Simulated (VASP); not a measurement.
# AlCl2 under several levels and settings, part 3 of 4

How do the results for AlCl2 move with the method? The cell is generated by rule, not measured, and may not be a known phase.

VASP 6.6.1, plane waves and PAW; the level of theory is named at each step.

Still holding for the runs below: The k-mesh is coarse for a metal.

So far, pressure (GPa): step 2 (rough relaxation of the start cell) -0.0816; step 3 (second relaxation) 0.00841; step 4 (reference run) -0.0169.

### 5. Total and projected DOS (PBEsol + D4, atoms displaced)

This step: PBEsol with D4; plane waves and PAW (Al, Cl); invented cell (VASP 6.6.1).

A density of states needs more k-points than a total energy; ISMEAR = -5 takes tetrahedra, and LORBIT projects the states on the PAW spheres. The mesh is finer than in the run before. PBEsol restores the gradient expansion of exchange and is tuned for the cells of solids. A dispersion term adds the long-range attraction that semilocal functionals lack. D4 lets the coefficients depend on atomic charges too.

Input file INCAR:

```
SYSTEM = AlCl2
PREC = Accurate
ENCUT = 400
EDIFF = 1E-06
NELM = 100
ISMEAR = -5
SIGMA = 0.1
LREAL = .FALSE.
ALGO = Normal
GGA = PS
IVDW = 13
NBANDS = 21
LORBIT = 11
LWAVE = .FALSE.
LCHARG = .FALSE.
NEDOS = 2001
```

Input file POSCAR:

```
AlCl2
1.0
   -2.8347105644      2.8347105644      3.8213702069
    2.8347105644     -2.8347105644      3.8213702069
    2.8347105644      2.8347105644     -3.8213702069
Al Cl
1 2
Direct
    0.4855040000      0.4884830000     -0.0014790000
    0.8039910000      0.7936630000      0.0136520000
    0.2295960000      0.2219950000      0.0100180000
```

Input file KPOINTS:

```
Automatic mesh
0
Gamma
6 6 7
0 0 0
```

PAW data sets: Al and Cl (PBE family, release 64).

Command:

```console
$ mpirun -np 1 vasp_std
```

What it wrote:

```text
[banner, memory and clock lines left out]
running    1 mpi-ranks, on    1 nodes
 distrk:  each k-point on    1 cores,    1 groups
 distr:  one band on    1 cores,    1 groups

 POSCAR found type information on POSCAR AlCl
 POSCAR found :  2 types and       3 ions
|                                                                             |
|               ----> ADVICE to this user running VASP <----                  |
|                                                                             |
|     You enforced a specific xc type in the INCAR file but a different       |
|     [... a line on the potential file left out ...]
|     I HOPE YOU KNOW WHAT YOU ARE DOING!                                     |
|                                                                             |

 LDA part: xc-table for (Slater+PW92), standard interpolation
|                                                                             |
|           W    W    AA    RRRRR   N    N  II  N    N   GGGG   !!!           |
|           W    W   A  A   R    R  NN   N  II  NN   N  G    G  !!!           |
|           W    W  A    A  R    R  N N  N  II  N N  N  G       !!!           |
|           W WW W  AAAAAA  RRRRR   N  N N  II  N  N N  G  GGG   !            |
|           WW  WW  A    A  R   R   N   NN  II  N   NN  G    G                |
|           W    W  A    A  R    R  N    N  II  N    N   GGGG   !!!           |
|                                                                             |
|     Your reciprocal lattice and k-lattice belong to different lattice       |
|     classes:                                                                |
|                                                                             |
|        The reciprocal lattice is body-centered tetragonal,                  |
|        whereas your k-lattice is base-centered monoclinic.                  |
|                                                                             |
|     Results are often still useful ...                                      |
|                                                                             |

 POSCAR, INCAR and KPOINTS ok, starting setup
 FFT: planning ... GRIDC
 FFT: planning ... GRID_SOFT
 FFT: planning ... GRID
 WAVECAR not read
 entering main loop
       N       E                     dE             d eps       ncg     rms          rms(c)
DAV:   1     0.786872274787E+02    0.78687E+02   -0.50707E+03  5376   0.498E+02
DAV:   2    -0.151766974341E+01   -0.80205E+02   -0.73681E+02  6895   0.117E+02
DAV:   3    -0.968425477328E+01   -0.81666E+01   -0.80949E+01  6841   0.406E+01
DAV:   4    -0.978766372457E+01   -0.10341E+00   -0.10343E+00  6710   0.551E+00
DAV:   5    -0.978961210331E+01   -0.19484E-02   -0.19501E-02  7174   0.762E-01    0.980E+00
DAV:   6    -0.917394877386E+01    0.61566E+00   -0.59110E-01  6400   0.354E+00    0.550E+00
DAV:   7    -0.908644954837E+01    0.87499E-01   -0.22490E-01  6422   0.204E+00    0.164E+00
DAV:   8    -0.908160286291E+01    0.48467E-02   -0.28073E-02  6285   0.753E-01    0.440E-01
DAV:   9    -0.908169969880E+01   -0.96836E-04   -0.19347E-03  6505   0.237E-01    0.138E-01
DAV:  10    -0.908220138980E+01   -0.50169E-03   -0.52010E-04  6136   0.104E-01    0.466E-02
DAV:  11    -0.908238907535E+01   -0.18769E-03   -0.13690E-04  6324   0.469E-02    0.233E-02
DAV:  12    -0.908244768410E+01   -0.58609E-04   -0.33400E-05  6174   0.214E-02    0.887E-03
DAV:  13    -0.908246542540E+01   -0.17741E-04   -0.13327E-05  6259   0.128E-02    0.409E-03
DAV:  14    -0.908246743704E+01   -0.20116E-05   -0.72378E-07  5893   0.336E-03    0.116E-03
DAV:  15    -0.908246828086E+01   -0.84382E-06   -0.52581E-07  5052   0.259E-03
   1 F= -.93442145E+01 E0= -.93442145E+01  d E =0.000000E+00
|                                                                             |
|           W    W    AA    RRRRR   N    N  II  N    N   GGGG   !!!           |
|           W    W   A  A   R    R  NN   N  II  NN   N  G    G  !!!           |
|           W    W  A    A  R    R  N N  N  II  N N  N  G       !!!           |
|           W WW W  AAAAAA  RRRRR   N  N N  II  N  N N  G  GGG   !            |
|           WW  WW  A    A  R   R   N   NN  II  N   NN  G    G                |
|           W    W  A    A  R    R  N    N  II  N    N   GGGG   !!!           |
|                                                                             |
|     Tetrahedron method does not include variations of the Fermi             |
|     occupations, so forces and stress will be inaccurate. We suggest        |
|     using a different smearing scheme ISMEAR = 1 or 2 for metals in         |
|     relaxations.                                                            |
|                                                                             |
```

Run time: 2.4 min. Hardware: 1 MPI rank of AMD EPYC 9R14 (Zen 4), shared host; peak memory 0.28 GiB.

From OUTCAR (step 5):

```text
   k-points           NKPTS =    128   k-points in BZ     NKDIM =    128   number of bands    NBANDS=     21

   NELECT =      17.0000    total number of electrons

 E-fermi :   0.5092

 k-point     1 :       0.0000    0.0000    0.0000
  band No.  band energies     occupation
    ...
      5      -3.8376      2.00000
      6      -3.8353      2.00000
      7      -2.9437      2.00000
      8      -2.9435      2.00000
      9      -0.6196      2.00000
     10       2.1630      0.00000
     11       2.1759      0.00000
     12       4.9517      0.00000
     13       6.3065      0.00000
     14       6.6643      0.00000
    ...

  DFT-D4 for vdW energy calculation

  Edisp (eV):   -0.26175

  Total      -0.66542    -0.65238     0.69946     0.00297    -0.17079    -0.00445
  in kB      -8.67983    -8.50973     9.12385     0.03872    -2.22782    -0.05804
  external pressure =       -2.69 kB  Pullay stress =        0.00 kB

 POSITION                                       TOTAL-FORCE (eV/Angst)
 -----------------------------------------------------------------------------------
      2.83896      2.82207     -0.09375        -0.005729     -0.155813      2.297972
      0.00942      0.06798      6.05306        -0.001825      0.036194     -0.736983
      0.00685      0.04994      1.68741         0.007554      0.119619     -1.560989
 -----------------------------------------------------------------------------------
    total drift:                               -0.000314      0.000511      0.000160

  FREE ENERGIE OF THE ION-ELECTRON SYSTEM (eV)
  ---------------------------------------------------
  free  energy   TOTEN  =        -9.3442144985 eV

  energy  without entropy=       -9.3442144985  energy(sigma->0) =       -9.34421450

[... 4 parts as in an earlier step ...]

[... 12 further parts left out ...]
```

The PAW data sets were made with PBE, which is usual practice but a small mismatch for other functionals. With tetrahedra the forces and stress of a metal are not exact derivatives of the energy.

This step gave:

```yaml
scf_cycles: 15
bands: 21
irreducible_k_points: 128
symmetry_operations: 1
free_energy_toten: -9.344 eV
fermi_energy: 0.5092 eV
pressure: -0.2689 GPa
dos_at_the_fermi_level: 3.023 states/eV/cell
```

The density of states has structure finer than the step of the table below, so its rows give means over 0.5 eV, whole bins alone (the curve runs from -12.0 to 7.39 eV). Peaks (eV: height): total -6.59: 6.12, -4.39: 21.0, -3.47: 17.5, 0.17: 4.54, 2.18: 5.16, 6.54: 6.18; Cl p -6.59: 2.74, -4.39: 12.4, -3.47: 10.8.

States under -12.0 eV and over 7.4 eV are left out. Density of states against energy, zero at the Fermi level; means over each step; values in states/eV/cell:

```
energy (eV)    total     Cl p
       -7.5        0        0
       -7.0     1.63    0.700
       -6.5     2.43     1.08
       -6.0        0        0
       -5.5    0.920    0.464
       -5.0     3.08     1.64
       -4.5     7.90     4.53
       -4.0        0        0
       -3.5     7.85     4.86
       -3.0  0.00478  0.00314
       -2.5        0        0
       -2.0        0        0
       -1.5        0        0
       -1.0   0.0997   0.0199
       -0.5    0.774    0.180
        0.0     2.99    0.835
        0.5    0.138   0.0417
        1.0    0.150  0.00527
        1.5     2.56    0.180
        2.0     3.46    0.337
        2.5     1.81    0.213
        3.0        0        0
        3.5        0        0
        4.0   0.0940   4.1e-4
        4.5    0.720   0.0170
        5.0     2.07   0.0690
        5.5     2.58   0.0814
        6.0     2.35   0.0858
        6.5     3.64    0.161
        7.0     3.37    0.132
```

Force by atom:

| atom | x (eV/Å) | y (eV/Å) | z (eV/Å) | size |
| --- | --- | --- | --- | --- |
| Al1 | -0.01 | -0.16 | 2.30 | 2.30 |
| Cl2 | 0.00 | 0.04 | -0.74 | 0.74 |
| Cl3 | 0.01 | 0.12 | -1.56 | 1.57 |

### 6. Total energy, forces and stress (SCAN + D4, through ASE)

This step: SCAN with D4; plane waves and PAW (Al, Cl); invented cell (VASP 6.6.1).

System of this step: AlCl2. The structure is tetragonal, space group I4/mmm (No. 139). The conventional cell has a = 5.669 Å, b = 5.669 Å, c = 7.643 Å, α = 90.00°, β = 90.00°, γ = 90.00°. Al has 2 Cl at 2.19 Å nearest. Nearest to Cl lie 1 Al at 2.19 Å. Farther neighbours and most contacts between anions are not listed.

A single point gives energy, forces and stress at these settings. SCAN adds the kinetic-energy density; it is numerically more delicate than r2SCAN.

Input file run.py:

```python
import numpy as np
from ase.calculators.vasp import Vasp
from ase.io import read
from ase.dft.bandgap import bandgap

atoms = read('AlCl2.cif')

calc = Vasp(
    xc='scan',
    pp='PBE',
    prec='Accurate',
    encut=400,
    ediff=1e-06,
    nelm=100,
    ismear=-1,
    sigma=0.1,
    lreal=False,
    algo='Normal',
    ivdw=13,
    lasph=True,
    nbands=23,
    lorbit=11,
    lwave=False,
    lcharg=False,
    isif=2,
    pp_version='64',
    setups={'Al': '', 'Cl': ''},
    kpts=(4, 4, 3),
    gamma=True,
    txt='vasp.out',
)
atoms.calc = calc

print("energy (eV):", round(atoms.get_potential_energy(), 6))
print("Fermi level (eV):", round(calc.get_fermi_level(), 4))
print("forces (eV/A):")
print(np.round(atoms.get_forces(), 4))
print("stress (GPa, Voigt, tension positive):", np.round(atoms.get_stress() * 160.21766, 3))
gap, p1, p2 = bandgap(calc, direct=False)
print("gap on the mesh (eV):", round(gap, 4))
```

Input file AlCl2.cif:

```cif
data_AlCl2
_cell_length_a 5.66942113
_cell_length_b 5.66942113
_cell_length_c 7.64274041
_cell_angle_alpha 90.00000000
_cell_angle_beta 90.00000000
_cell_angle_gamma 90.00000000
_space_group_name_H-M_alt 'I4/mmm'
_space_group_name_Hall '-I 4 2'
_space_group_IT_number 139
loop_
_space_group_symop_operation_xyz
'x,y,z'
'-x,-y,-z'
'-y,x,z'
'y,-x,-z'
'-x,-y,z'
'x,y,-z'
'y,-x,z'
'-y,x,-z'
'x,-y,-z'
'-x,y,z'
'-y,-x,-z'
'y,x,z'
'-x,y,-z'
'x,-y,z'
'y,x,-z'
'-y,-x,z'
'x+1/2,y+1/2,z+1/2'
'-x+1/2,-y+1/2,-z+1/2'
'-y+1/2,x+1/2,z+1/2'
'y+1/2,-x+1/2,-z+1/2'
'-x+1/2,-y+1/2,z+1/2'
'x+1/2,y+1/2,-z+1/2'
'y+1/2,-x+1/2,z+1/2'
'-y+1/2,x+1/2,-z+1/2'
'x+1/2,-y+1/2,-z+1/2'
'-x+1/2,y+1/2,z+1/2'
'-y+1/2,-x+1/2,-z+1/2'
'y+1/2,x+1/2,z+1/2'
'-x+1/2,y+1/2,-z+1/2'
'x+1/2,-y+1/2,z+1/2'
'y+1/2,x+1/2,-z+1/2'
'-y+1/2,-x+1/2,z+1/2'
loop_
_atom_site_label
_atom_site_type_symbol
_atom_site_symmetry_multiplicity
_atom_site_Wyckoff_symbol
_atom_site_fract_x
_atom_site_fract_y
_atom_site_fract_z
_atom_site_occupancy
Al1 Al 2 b 0.0000000000 0.0000000000 0.5000000000 1
Cl1 Cl 4 e 0.0000000000 0.0000000000 0.7865735095 1
```

Command:

```console
$ export ASE_VASP_COMMAND="mpirun -np 1 vasp_std"
$ python run.py
```

What it wrote:

```text
energy (eV): -50.551856
Fermi level (eV): 0.4909
forces (eV/A):
[[-0.     -0.     -0.    ]
 [-0.     -0.     -0.    ]
 [ 0.     -0.     -0.2506]
 [-0.      0.      0.2506]
 [-0.     -0.     -0.2506]
 [ 0.      0.      0.2506]]
stress (GPa, Voigt, tension positive): [ 0.805  0.805  1.837 -0.     0.    -0.   ]
gap on the mesh (eV): 0.0
```

Run time: 2.1 min. Hardware: 1 MPI rank; peak memory 0.26 GiB.

The INCAR that ASE wrote:

```
ENCUT = 400.000000
SIGMA = 0.100000
EDIFF = 1.00e-06
ALGO = Normal
METAGGA = SCAN
PREC = Accurate
ISIF = 2
ISMEAR = -1
LORBIT = 11
NBANDS = 23
NELM = 100
IVDW = 13
LASPH = .TRUE.
LCHARG = .FALSE.
LWAVE = .FALSE.
LREAL = .FALSE.
```

The KPOINTS that ASE wrote:

```
KPOINTS created by Atomic Simulation Environment
0
Gamma
4 4 3
0 0 0
```

vasp.out:

```text
[banner, memory and clock lines left out]
running    1 mpi-ranks, on    1 nodes
 distrk:  each k-point on    1 cores,    1 groups
 distr:  one band on    1 cores,    1 groups

 POSCAR found type information on POSCAR AlCl
 POSCAR found :  2 types and       6 ions
 [... a notice as in an earlier step ...]

 LDA part: xc-table for (None), standard interpolation
 POSCAR, INCAR and KPOINTS ok, starting setup
 FFT: planning ... GRIDC
 FFT: planning ... GRID_SOFT
 FFT: planning ... GRID
 WAVECAR not read
 entering main loop
       N       E                     dE             d eps       ncg     rms          rms(c)
DAV:   1     0.163001101062E+03    0.16300E+03   -0.11366E+04   552   0.955E+02
DAV:   2    -0.351720498060E+02   -0.19817E+03   -0.19117E+03   827   0.197E+02
DAV:   3    -0.597957149019E+02   -0.24624E+02   -0.24462E+02   622   0.783E+01
DAV:   4    -0.602049744490E+02   -0.40926E+00   -0.40891E+00   657   0.126E+01
DAV:   5    -0.602132208927E+02   -0.82464E-02   -0.82459E-02   720   0.179E+00    0.139E+01
DAV:   6    -0.505026764600E+02    0.97105E+01   -0.27814E+00   587   0.942E+00    0.874E+00
DAV:   7    -0.503221716930E+02    0.18050E+00   -0.10809E+00   629   0.581E+00    0.205E+00
DAV:   8    -0.503312636609E+02   -0.90920E-02   -0.88733E-02   608   0.209E+00    0.946E-01
DAV:   9    -0.503323578640E+02   -0.10942E-02   -0.97660E-03   608   0.750E-01    0.213E-01
DAV:  10    -0.503332225835E+02   -0.86472E-03   -0.19983E-03   671   0.241E-01    0.118E-01
DAV:  11    -0.503337566507E+02   -0.53407E-03   -0.10399E-03   566   0.238E-01    0.623E-02
DAV:  12    -0.503337545721E+02    0.20786E-05   -0.79049E-05   650   0.639E-02    0.257E-02
DAV:  13    -0.503337810657E+02   -0.26494E-04   -0.45720E-05   580   0.482E-02    0.597E-03
DAV:  14    -0.503337802586E+02    0.80712E-06   -0.30793E-06   582   0.131E-02
   1 F= -.50619594E+02 E0= -.50551856E+02  d E =-.135476E+00
```

OUTCAR, selected parts (step 6):

```text
   k-points           NKPTS =     12   k-points in BZ     NKDIM =     12   number of bands    NBANDS=     23

   ENCUT  =  400.0 eV  29.40 Ry    5.42 a.u.   9.25  9.25 12.46*2*pi/ulx,y,z

   NELECT =      34.0000    total number of electrons

 E-fermi :   0.4909

 k-point     1 :       0.0000    0.0000    0.0000
  band No.  band energies     occupation
    ...
     14      -3.5520      2.00000
     15      -3.2592      2.00000
     16      -3.2592      2.00000
     17      -0.6421      1.99998
     18       0.5447      0.73757
     19       2.1981      0.00000
     20       2.1981      0.00000
     21       3.3151      0.00000
     22       3.3151      0.00000
     23       4.3649      0.00000

  DFT-D4 for vdW energy calculation

  Edisp (eV):   -0.28581

  Total      -1.23496    -1.23496    -2.81603     0.00000    -0.00000    -0.00000
  in kB      -8.05444    -8.05444   -18.36628     0.00000    -0.00000    -0.00000
  external pressure =      -11.49 kB  Pullay stress =        0.00 kB

 POSITION                                       TOTAL-FORCE (eV/Angst)
 -----------------------------------------------------------------------------------
      0.00000      0.00000      3.82137        -0.000000     -0.000000     -0.000000
      2.83471      2.83471      0.00000        -0.000000     -0.000000     -0.000000
      0.00000      0.00000      6.01158         0.000000     -0.000000     -0.250579
      0.00000      0.00000      1.63116        -0.000000      0.000000      0.250579
      2.83471      2.83471      2.19021        -0.000000     -0.000000     -0.250579
      2.83471      2.83471      5.45253         0.000000      0.000000      0.250579
 -----------------------------------------------------------------------------------
    total drift:                                0.000000     -0.000000      0.000000

  FREE ENERGIE OF THE ION-ELECTRON SYSTEM (eV)
  ---------------------------------------------------
  free  energy   TOTEN  =       -50.6195935318 eV

  energy  without entropy=      -50.4841176627  energy(sigma->0) =      -50.55185560

[... 1 part as in an earlier step ...]

[... 14 further parts left out ...]
```

Numbers from this step:

```
SCF cycles              : 14
electrons               : 34
bands                   : 23
irreducible k-points    : 12
symmetry operations     : 16
free energy (TOTEN)     : -50.6196 eV
energy at zero smearing : -50.5519 eV
Fermi energy            : 0.4909 eV
pressure                : -1.149 GPa
```

Force by atom:

```
atom  x (eV/Å)  y (eV/Å)  z (eV/Å)   size
 Al1     0.000     0.000     0.000  0.000
 Al2     0.000     0.000     0.000  0.000
 Cl3     0.000     0.000    -0.251  0.251
 Cl4     0.000     0.000     0.251  0.251
 Cl5     0.000     0.000    -0.251  0.251
 Cl6     0.000     0.000     0.251  0.251
```

The pressure is -1.15 GPa and the largest force 0.251 eV/Å, so the cell is not at a minimum at these settings.

(Part 3 of 4 ends here.)

[Lines on the potential files, build, host, timing and source positions are cut from VASP's logs without a mark.]

[Logs are printed without paths, hosts, clocks, repeated set-up lines and the standing remarks that a program may print on its own settings, such as how far it seeks lower states.]

[Hosts, paths, dates, database ids (printed as entryN), source tags and the programs' standing remarks are cut or masked in the printed files.]

[A measured line is paired with the nearest computed mode of its activity, which favours agreement.]

[In band tables of VASP the shares of atoms and orbitals are scaled to a sum of 1 inside the atoms' spheres.]
